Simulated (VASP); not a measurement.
Level of theory: PBE GGA, VASP's PBE PAW potentials (set 64) (plane waves; VASP 6.6.1).

VASP ran on this input.

### INCAR
```
SYSTEM=Os16HO
PREC=Normal; ENCUT=400; LREAL=.FALSE.
LASPH=.TRUE.
EDIFF=1E-6; NELM=100; NELMIN=4
ALGO=Normal; LMAXMIX=6
ISMEAR=1; SIGMA=0.1
GGA=PE
LWAVE=.FALSE.; LCHARG=.FALSE.; LORBIT=11
LVHAR=.TRUE.
DIPOL=0.5 0.5 0.5
LDIPOL=.TRUE.; IDIPOL=3
```

**POSCAR**
```
Os16HO
1
    5.5108435847     0.0000000000     0.0000000000
    2.7554222970     4.7725307035     0.0000000000
    0.0000000000     0.0000000000    20.5823899378
Os O H
16 1 1
Direct
  0.8356648500   0.3332901008   0.3444707263
  0.3310440493   0.3332901008   0.3444707263
  0.8332394916   0.8335200167   0.3440149616
  0.3346223415   0.8307543169   0.3436311445
  0.0003544993   0.9981414394   0.4468794789
  0.5015040614   0.9981414394   0.4468794789
  0.9987021697   0.5025956605   0.4463123939
  0.5003625229   0.4992749543   0.4468409150
  0.8335482547   0.3324754710   0.5520813608
  0.3339752743   0.3324754710   0.5520813608
  0.8324827773   0.8350334455   0.5546564800
  0.3344731635   0.8310526730   0.5517137373
  0.0107519961   0.9974967864   0.6558574577
  0.4917512175   0.9974967864   0.6558574577
  0.9986155862   0.5027688277   0.6537705796
  0.5026424100   0.4947151801   0.6534061212
  0.2449497308   0.0101005385   0.7390072297
  0.2479796041   0.0040407918   0.7861343897
```

KPOINTS:
```
Automatic mesh
0
Gamma
6 6 1
0 0 0
```

POTCAR, in this order: Os O H (PBE.64 set). Program: vasp_std. Read from the step before: WAVECAR.

Output

**OSZICAR**
```
       N       E                     dE             d eps       ncg     rms          rms(c)
DAV:   1    -0.180540510374E+03   -0.18054E+03   -0.30384E-03  4028   0.225E-01    0.166E-01
DAV:   2    -0.180641436218E+03   -0.10093E+00   -0.46691E-01  4196   0.262E+00    0.197E+00
DAV:   3    -0.180539254616E+03    0.10218E+00   -0.39013E-01  4204   0.242E+00    0.110E-01
DAV:   4    -0.180539710494E+03   -0.45588E-03   -0.59711E-03  3395   0.228E-01    0.310E-02
DAV:   5    -0.180539739429E+03   -0.28936E-04   -0.37549E-04  2884   0.942E-02    0.194E-02
DAV:   6    -0.180539738196E+03    0.12330E-05   -0.48612E-05  3379   0.330E-02    0.842E-03
DAV:   7    -0.180539737441E+03    0.75488E-06   -0.67560E-06  2388   0.130E-02
   1 F= -.18053974E+03 E0= -.18054159E+03  d E =0.556768E-02
```

OUTCAR:
```
------------------------ aborting loop because EDIFF is reached ----------------------------------------
  FORCE on cell =-STRESS in cart. coord.  units (eV):
  Direction    XX          YY          ZZ          XY          YZ          ZX
  --------------------------------------------------------------------------------------
  Total      -17.0987560    -17.1580912     -0.9086162     -0.0000018      0.5353582      0.0000001
  in kB      -50.6072198    -50.7828343     -2.6892331     -0.0000054      1.5845007      0.0000002
  external PRESSURE =     -34.6930957 kB  Pullay stress =       0.0000000 kB
  volume of cell :      541.33
      direct lattice vectors                 reciprocal lattice vectors
     5.510843585  0.000000000  0.000000000     0.181460422 -0.104766239  0.000000000
     2.755422297  4.772530704  0.000000000     0.000000000  0.209532439  0.000000000
     0.000000000  0.000000000 20.582389938     0.000000000  0.000000000  0.048585223
 POSITION                                       TOTAL-FORCE (eV/Angst)
 -----------------------------------------------------------------------------------
      5.52357      1.59064      7.09003        -0.000062     -0.000267      0.002891
      2.74269      1.59064      7.09003         0.000062     -0.000267      0.002891
      6.88855      3.97800      7.08065         0.000000      0.008256      0.010418
      4.13313      3.96480      7.07275         0.000000      0.007537      0.008324
      2.75225      4.76366      9.19785        -0.007661     -0.003911      0.019080
      5.51401      4.76366      9.19785         0.007661     -0.003911      0.019080
      6.88855      2.39865      9.18618        -0.000000     -0.039057     -0.011062
      4.13313      2.38281      9.19705        -0.000000     -0.009996      0.002374
      5.50966      1.58675     11.36315        -0.002277     -0.032515     -0.005825
      2.75660      1.58675     11.36315         0.002277     -0.032515     -0.005825
      6.88855      3.98522     11.41616        -0.000000     -0.023458     -0.091768
      4.13313      3.96622     11.35559         0.000000      0.018432      0.005913
      2.80778      4.76058     13.49911        -0.044139     -0.002959      0.032906
      5.45849      4.76058     13.49911         0.044139     -0.002959      0.032906
      6.88855      2.39948     13.45616        -0.000000     -0.030363     -0.016575
      4.13313      2.36104     13.44866        -0.000000     -0.012161      0.018445
      1.37771      0.04821     15.21053         0.000000      0.196941     -0.092473
      1.37771      0.01928     16.18052        -0.000000     -0.036826      0.068299
 -----------------------------------------------------------------------------------
    total drift:                                0.001283     -0.001053     -0.001653
  FREE ENERGIE OF THE ION-ELECTRON SYSTEM (eV)
  ---------------------------------------------------
  free  energy   TOTEN  =      -180.5397374415 eV

  energy  without entropy=     -180.5453051225  energy(sigma->0) =     -180.54159334

 total charge

# of ion       s       p       d       tot
------------------------------------------
    1        0.647   0.590   5.929   7.167
    2        0.647   0.590   5.929   7.167
    3        0.648   0.586   5.932   7.165
    4        0.643   0.582   5.923   7.149
    5        0.655   0.764   6.013   7.431
    6        0.655   0.764   6.013   7.431
    7        0.657   0.769   6.008   7.433
    8        0.658   0.773   6.011   7.443
    9        0.658   0.774   6.016   7.448
   10        0.658   0.774   6.016   7.448
   11        0.659   0.774   6.021   7.454
   12        0.659   0.779   6.011   7.449
   13        0.624   0.637   5.945   7.206
   14        0.624   0.637   5.945   7.206
   15        0.648   0.575   5.977   7.200
   16        0.646   0.574   5.983   7.204
   17        1.569   3.537   0.000   5.106
   18        0.611   0.117   0.000   0.728
--------------------------------------------------
tot         12.567  14.595  95.672 122.834
```
(Selected blocks of OUTCAR.)

File OUTCAR:
```
 val. band max:        1.3994994231   @ k =   0.3333   0.0000   0.0000

 cond. band min:       1.4100794218   @ k =   0.1667   0.3333   0.0000


 Fermi energy:         1.4061984151

 k-point     1 :       0.0000    0.0000    0.0000
  band No.  band energies     occupation
      1     -18.9218      2.00000
      2      -8.9836      2.00000
      3      -7.9950      2.00000
      4      -7.1336      2.00000
      5      -6.0824      2.00000
      6      -5.9890      2.00000
      7      -5.9872      2.00000
      8      -5.9844      2.00000
      9      -5.8915      2.00000
     10      -5.8777      2.00000
     11      -5.8671      2.00000
     12      -5.7723      2.00000
     13      -5.5128      2.00000
     14      -5.4872      2.00000
     15      -5.4028      2.00000
     16      -4.8792      2.00000
     17      -4.7931      2.00000
     18      -4.6406      2.00000
     19      -4.2001      2.00000
     20      -4.1928      2.00000
     21      -4.0587      2.00000
     22      -4.0337      2.00000
     23      -3.9977      2.00000
     24      -3.8942      2.00000
     25      -3.3100      2.00000
     26      -3.2242      2.00000
     27      -3.0768      2.00000
     28      -3.0734      2.00000
     29      -2.3826      2.00000
     30      -1.9370      2.00000
     31      -1.9346      2.00000
     32      -1.8571      2.00000
     33      -1.8308      2.00000
     34      -1.8032      2.00000
     35      -1.7534      2.00000
     36      -1.7443      2.00000
     37      -1.6926      2.00000
     38      -1.5953      2.00000
     39      -1.5526      2.00000
     40      -1.4041      2.00000
     41      -1.2493      2.00000
     42      -1.0962      2.00000
     43      -1.0551      2.00000
     44      -0.9112      2.00000
     45      -0.9045      2.00000
     46      -0.8815      2.00000
     47      -0.4927      2.00000
     48      -0.4673      2.00000
     49      -0.4502      2.00000
     50      -0.3887      2.00000
     51      -0.3529      2.00000
...
```

The run did not end as a converged relaxation.  At this cut-off the stress carries a Pulay error, which pulls relaxed volumes low. Unless said otherwise, spin-orbit coupling is left out, though it shifts the bands of the heavy elements here.

The cell is a thin slab with vacuum, built from Os (hcp): (001) face, OH adsorbed.
